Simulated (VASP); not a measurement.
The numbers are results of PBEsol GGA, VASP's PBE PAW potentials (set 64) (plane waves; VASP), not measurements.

Input for VASP

**KPOINTS**
```
kpoints
0
gamma
  14 14 14
0 0 0
```

POSCAR:
```
Au
1.0
  0.0000000000   2.0400000000   2.0400000000
  2.0400000000   0.0000000000   2.0400000000
  2.0400000000   2.0400000000   0.0000000000
Au
1
Direct
  0.0000000000   0.0000000000   0.0000000000
```

**INCAR**
```
SYSTEM=Au
PREC=Accurate; ENCUT=520; LREAL=.FALSE.
LASPH=.TRUE.
EDIFF=1E-6; NELM=100; ALGO=Normal
LMAXMIX=6
ISMEAR=1; SIGMA=0.1
GGA=PS
IBRION=2; NSW=60; ISIF=3
EDIFFG=-0.01
LWAVE=.FALSE.; LCHARG=.FALSE.
```

POTCAR, in this order: Au (PBE.64 set). Program: vasp_std.

The resulting files:

**OSZICAR**
```
       N       E                     dE             d eps       ncg     rms          rms(c)
DAV:   1     0.414148989727E+02    0.41415E+02   -0.59660E+03  2081   0.110E+03
DAV:   2    -0.388647251334E+01   -0.45301E+02   -0.42741E+02  1938   0.198E+02
DAV:   3    -0.425867591870E+01   -0.37220E+00   -0.37184E+00  2213   0.190E+01
DAV:   4    -0.425972154259E+01   -0.10456E-02   -0.10456E-02  2127   0.103E+00
DAV:   5    -0.425972782170E+01   -0.62791E-05   -0.62799E-05  2156   0.778E-02    0.973E+00
DAV:   6    -0.394838586995E+01    0.31134E+00   -0.10144E+00  1907   0.978E+00    0.600E+00
DAV:   7    -0.392472301078E+01    0.23663E-01   -0.91970E-02  2008   0.287E+00    0.284E+00
DAV:   8    -0.392170235777E+01    0.30207E-02   -0.19010E-03  1992   0.507E-01    0.280E-01
DAV:   9    -0.392168963052E+01    0.12727E-04   -0.71220E-06  2082   0.314E-02    0.142E-02
DAV:  10    -0.392169298256E+01   -0.33520E-05   -0.10697E-06  1940   0.112E-02    0.159E-03
DAV:  11    -0.392169299284E+01   -0.10280E-07   -0.34497E-08   962   0.195E-03
   1 F= -.39216930E+01 E0= -.39218234E+01  d E =-.392169E+01
```

File OUTCAR:
```
------------------------ aborting loop because EDIFF is reached ----------------------------------------
  FORCE on cell =-STRESS in cart. coord.  units (eV):
  Direction    XX          YY          ZZ          XY          YZ          ZX
  --------------------------------------------------------------------------------------
  Total        0.0078081      0.0078081      0.0078081     -0.0000000      0.0000000     -0.0000000
  in kB        0.7367770      0.7367770      0.7367770     -0.0000000      0.0000000     -0.0000000
  external PRESSURE =       0.7367770 kB  Pullay stress =       0.0000000 kB
  volume of cell :       16.98
      direct lattice vectors                 reciprocal lattice vectors
     0.000000000  2.040000000  2.040000000    -0.245098039  0.245098039  0.245098039
     2.040000000  0.000000000  2.040000000     0.245098039 -0.245098039  0.245098039
     2.040000000  2.040000000  0.000000000     0.245098039  0.245098039 -0.245098039
 POSITION                                       TOTAL-FORCE (eV/Angst)
 -----------------------------------------------------------------------------------
      0.00000      0.00000      0.00000         0.000000      0.000000      0.000000
 -----------------------------------------------------------------------------------
    total drift:                               -0.000000      0.000000     -0.000000
  FREE ENERGIE OF THE ION-ELECTRON SYSTEM (eV)
  ---------------------------------------------------
  free  energy   TOTEN  =        -3.9216929928 eV

  energy  without entropy=       -3.9220843427  energy(sigma->0) =       -3.92182344

 reached required accuracy - stopping structural energy minimisation
```
(Selected blocks of OUTCAR.)

The compound is Au in the fcc structure. The cell was free to relax, but the starting cell already met the stopping criterion, so the run ended after one ionic step with the cell unchanged.
